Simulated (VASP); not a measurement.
Method: vdW-DF-cx, VASP's PBE PAW potentials (set 64) (plane waves; VASP).

VASP ran on this input.

**KPOINTS**
```
Automatic mesh
0
Gamma
 9 9 9
```

### POSCAR
```
MgSe
1
    0.0000000000     2.7358400781     2.7358400781
    2.7358400781     0.0000000000     2.7358400781
    2.7358400781     2.7358400781     0.0000000000
Mg Se
1 1
Direct
  1.0000000000   0.0000000000   1.0000000000
  0.5000000000   0.5000000000   0.5000000000
```

**INCAR**
```
# general
SYSTEM    =  MgSe
PREC      =  Accurate
ENCUT     =  520
LREAL     =  .FALSE.   # projection in real space or not
LASPH     =  .TRUE.   # aspherical one-centre terms

# electronic loop
EDIFF     =  1E-7
NELM      =  100
ALGO      =  Normal   # blocked Davidson
LMAXMIX   =  4

# smearing
ISMEAR    =  -5

# functional
GGA       =  CX
LUSE_VDW  =  .TRUE.
AGGAC     =  0.0

# ions
ISIF      =  2

# output
LWAVE     =  .FALSE.
LCHARG    =  .TRUE.
LORBIT    =  11   # lm-projected
NEDOS     =  601   # DOS grid
```

POTCAR, in this order: Mg Se (PBE.64 set). Program: vasp_std.

The resulting files:

File OUTCAR:
```
 ion  position               nearest neighbor table
   1  0.000  0.000  0.000-   2 2.74   2 2.74   2 2.74   2 2.74   2 2.74   2 2.74
   2  0.500  0.500  0.500-   1 2.74   1 2.74   1 2.74   1 2.74   1 2.74   1 2.74
  LATTYP: Found a face centered cubic cell.
 ALAT       =     5.4716801562
 Subroutine PRICEL returns:
 Original cell was already a primitive cell.
 Subroutine GETGRP returns: Found 48 space group operations
The static configuration has the point symmetry O_h .
The dynamic configuration has the point symmetry O_h .
 Subroutine INISYM returns: Found 48 space group operations
 Subroutine IBZKPT returns following result:
 Found     35 irreducible k-points:

 Following reciprocal coordinates:
            Coordinates               Weight
  0.000000  0.000000  0.000000      1.000000
  0.111111  0.000000  0.000000      8.000000
  0.222222  0.000000  0.000000      8.000000
  0.333333  0.000000  0.000000      8.000000
  0.444444  0.000000  0.000000      8.000000
  0.111111  0.111111  0.000000      6.000000
  0.222222  0.111111  0.000000     24.000000
  0.333333  0.111111  0.000000     24.000000
  0.444444  0.111111  0.000000     24.000000
...
```

### OSZICAR
```
       N       E                     dE             d eps       ncg     rms          rms(c)
DAV:   1     0.265819832319E+02    0.26582E+02   -0.34176E+03   568   0.792E+02
DAV:   2    -0.410858597249E+01   -0.30691E+02   -0.29985E+02   720   0.100E+02
DAV:   3    -0.506776466870E+01   -0.95918E+00   -0.95918E+00   672   0.250E+01
DAV:   4    -0.507133986850E+01   -0.35752E-02   -0.35752E-02   872   0.179E+00
DAV:   5    -0.507134451464E+01   -0.46461E-05   -0.46461E-05   672   0.456E-02    0.294E+00
DAV:   6    -0.481697255329E+01    0.25437E+00   -0.56266E-01   600   0.353E+00    0.185E+00
DAV:   7    -0.478257276524E+01    0.34400E-01   -0.22342E-01   720   0.239E+00    0.916E-01
DAV:   8    -0.478360774858E+01   -0.10350E-02   -0.89490E-03   624   0.802E-01    0.231E-01
DAV:   9    -0.478359039016E+01    0.17358E-04   -0.10001E-04   808   0.810E-02    0.156E-01
DAV:  10    -0.478360578319E+01   -0.15393E-04   -0.23228E-04   688   0.804E-02    0.325E-02
DAV:  11    -0.478359595355E+01    0.98296E-05   -0.36653E-05   640   0.310E-02    0.131E-02
DAV:  12    -0.478359588138E+01    0.72176E-07   -0.38881E-06   696   0.115E-02    0.498E-04
DAV:  13    -0.478359588750E+01   -0.61241E-08   -0.45853E-08   568   0.150E-03
   1 F= -.47835959E+01 E0= -.47835959E+01  d E =0.000000E+00
```

OUTCAR:
```
------------------------ aborting loop because EDIFF is reached ----------------------------------------
  FORCE on cell =-STRESS in cart. coord.  units (eV):
  Direction    XX          YY          ZZ          XY          YZ          ZX
  --------------------------------------------------------------------------------------
  Total       -0.0165929     -0.0165929     -0.0165929     -0.0000000     -0.0000000     -0.0000000
  in kB       -0.6491299     -0.6491299     -0.6491299     -0.0000000     -0.0000000     -0.0000000
  external PRESSURE =      -0.6491299 kB  Pullay stress =       0.0000000 kB
  volume of cell :       40.95
      direct lattice vectors                 reciprocal lattice vectors
     0.000000000  2.735840078  2.735840078    -0.182759220  0.182759220  0.182759220
     2.735840078  0.000000000  2.735840078     0.182759220 -0.182759220  0.182759220
     2.735840078  2.735840078  0.000000000     0.182759220  0.182759220 -0.182759220
 POSITION                                       TOTAL-FORCE (eV/Angst)
 -----------------------------------------------------------------------------------
      0.00000      0.00000      0.00000         0.000000     -0.000000      0.000000
      2.73584      2.73584      2.73584        -0.000000      0.000000      0.000000
 -----------------------------------------------------------------------------------
    total drift:                               -0.000000     -0.000000      0.000000
  FREE ENERGIE OF THE ION-ELECTRON SYSTEM (eV)
  ---------------------------------------------------
  free  energy   TOTEN  =        -4.7835958875 eV

  energy  without entropy=       -4.7835958875  energy(sigma->0) =       -4.78359589

 total charge

# of ion       s       p       d       tot
------------------------------------------
    1        0.136   0.117   0.032   0.286
    2        1.435   2.500   0.012   3.947
--------------------------------------------------
tot          1.571   2.617   0.044   4.232
```
(Selected blocks of OUTCAR.)

The compound is MgSe in the rock salt structure. It was relaxed first.
